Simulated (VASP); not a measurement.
All values below come from PBE GGA, VASP's PBE PAW potentials (set 64) (plane waves; VASP).

A VASP calculation is set up with these files.

### INCAR
```
NELM  =  100   ! most electronic steps
LREAL  =  .False.
SYSTEM  =  Ir2Pt
ISMEAR  =  0
ENCUT  =  300   ! plane-wave cut-off (eV)
GGA  =  PE
ALGO  =  Normal   ! blocked Davidson
PREC  =  Accurate
ISIF  =  2
LCHARG  =  .False.
LMAXMIX  =  6   ! l cut-off of mixed one-centre charges
LWAVE  =  .False.
LASPH  =  .True.
SIGMA  =  0.1   ! width (eV)
EDIFF  =  1E-6
```

**KPOINTS**
```
Automatic mesh
0
Gamma
9 9 9
0 0 0
```

POSCAR:
```
Ir2Pt
8.046170
 -0.2042865115   0.2042865115   0.5000000000
  0.2042865115  -0.2042865115   0.5000000000
  0.2042865115   0.2042865115  -0.5000000000
Pt Ir
1 2
direct
  0.0000000000   0.0000000000   0.0000000000
  0.3353000000   0.3353000000   0.0000000000
  0.6647000000   0.6647000000   0.0000000000
```

POTCAR, in this order: Pt Ir (PBE.64 set). Program: vasp_std.

Output

OUTCAR:
```
 ion  position               nearest neighbor table
   1  0.000  0.000  0.000-   3 2.68   3 2.68   3 2.68   2 2.68   3 2.68   2 2.68   2 2.68   2 2.68
                             2 2.70   3 2.70
   2  0.335  0.335  0.000-   3 2.65   1 2.68   1 2.68   1 2.68   1 2.68   1 2.70   3 2.70   3 2.70
                             3 2.70   3 2.70
   3  0.665  0.665  0.000-   2 2.65   1 2.68   1 2.68   1 2.68   1 2.68   1 2.70   2 2.70   2 2.70
                             2 2.70   2 2.70
  LATTYP: Found a body centered tetragonal cell.
 ALAT       =     3.2874480000
 C/A-ratio  =     2.4475428965
 Subroutine PRICEL returns:
 Original cell was already a primitive cell.
 Subroutine GETGRP returns: Found 16 space group operations
The static configuration has the point symmetry D_4h.
The dynamic configuration has the point symmetry D_4h.
 Subroutine INISYM returns: Found 16 space group operations
 Subroutine IBZKPT returns following result:
 Found     75 irreducible k-points:

 Following reciprocal coordinates:
            Coordinates               Weight
  0.000000  0.000000  0.000000      1.000000
  0.111111  0.000000  0.000000      8.000000
  0.222222  0.000000 -0.000000      8.000000
  0.333333  0.000000  0.000000      8.000000
...
```

File OSZICAR:
```
       N       E                     dE             d eps       ncg     rms          rms(c)
DAV:   1     0.167099528065E+03    0.16710E+03   -0.94964E+03  2788   0.961E+02
DAV:   2    -0.150214203790E+02   -0.18212E+03   -0.17523E+03  2826   0.339E+02
DAV:   3    -0.242317996248E+02   -0.92104E+01   -0.85998E+01  3332   0.730E+01
DAV:   4    -0.244952179409E+02   -0.26342E+00   -0.26167E+00  3016   0.118E+01
DAV:   5    -0.245007360341E+02   -0.55181E-02   -0.55169E-02  3044   0.171E+00    0.246E+01
DAV:   6    -0.232479191110E+02    0.12528E+01   -0.23722E+00  2920   0.153E+01    0.118E+01
DAV:   7    -0.230741404417E+02    0.17378E+00   -0.10740E+00  3636   0.123E+01    0.357E+00
DAV:   8    -0.230232899071E+02    0.50851E-01   -0.33158E-01  3650   0.666E+00    0.241E+00
DAV:   9    -0.230135060100E+02    0.97839E-02   -0.33324E-02  2748   0.175E+00    0.746E-01
DAV:  10    -0.230128537761E+02    0.65223E-03   -0.16644E-03  3368   0.416E-01    0.587E-02
DAV:  11    -0.230128637878E+02   -0.10012E-04   -0.35960E-05  2910   0.536E-02    0.130E-02
DAV:  12    -0.230128649354E+02   -0.11475E-05   -0.27760E-06  2016   0.172E-02    0.507E-03
DAV:  13    -0.230128654655E+02   -0.53017E-06   -0.36994E-07  1430   0.714E-03
   1 F= -.23012865E+02 E0= -.23006682E+02  d E =-.123665E-01
```

File OUTCAR:
```
------------------------ aborting loop because EDIFF is reached ----------------------------------------
  FORCE on cell =-STRESS in cart. coord.  units (eV):
  Direction    XX          YY          ZZ          XY          YZ          ZX
  --------------------------------------------------------------------------------------
  Total        4.5736006      4.5736006      2.6222014      0.0000000     -0.0000000      0.0000000
  in kB      168.5356683    168.5356683     96.6272532      0.0000000     -0.0000000      0.0000000
  external PRESSURE =     144.5661966 kB  Pullay stress =       0.0000000 kB
  volume of cell :       43.48
      direct lattice vectors                 reciprocal lattice vectors
    -1.643724000  1.643724000  4.023085000     0.000000000  0.304187321  0.124282733
     1.643724000 -1.643724000  4.023085000     0.304187321  0.000000000  0.124282733
     1.643724000  1.643724000 -4.023085000     0.304187321  0.304187321  0.000000000
 POSITION                                       TOTAL-FORCE (eV/Angst)
 -----------------------------------------------------------------------------------
      0.00000      0.00000      0.00000        -0.000000     -0.000000     -0.000000
      0.00000      0.00000      2.69788        -0.000000     -0.000000     -0.718352
      0.00000      0.00000      5.34829         0.000000      0.000000      0.718352
 -----------------------------------------------------------------------------------
    total drift:                               -0.000000     -0.000000      0.000000
  FREE ENERGIE OF THE ION-ELECTRON SYSTEM (eV)
  ---------------------------------------------------
  free  energy   TOTEN  =       -23.0128654655 eV

  energy  without entropy=      -23.0004989327  energy(sigma->0) =      -23.00668220
```
(Selected blocks of OUTCAR.)

At this cut-off the stress carries a Pulay error, which pulls relaxed volumes low.

The structure was generated: Ir2Pt was put into an ordered model structure, which need not be its known phase. The cell was not relaxed at this level. The k-mesh is coarse (spacing up to 0.30 per Å, 2π included), so the numbers may not be converged in it.
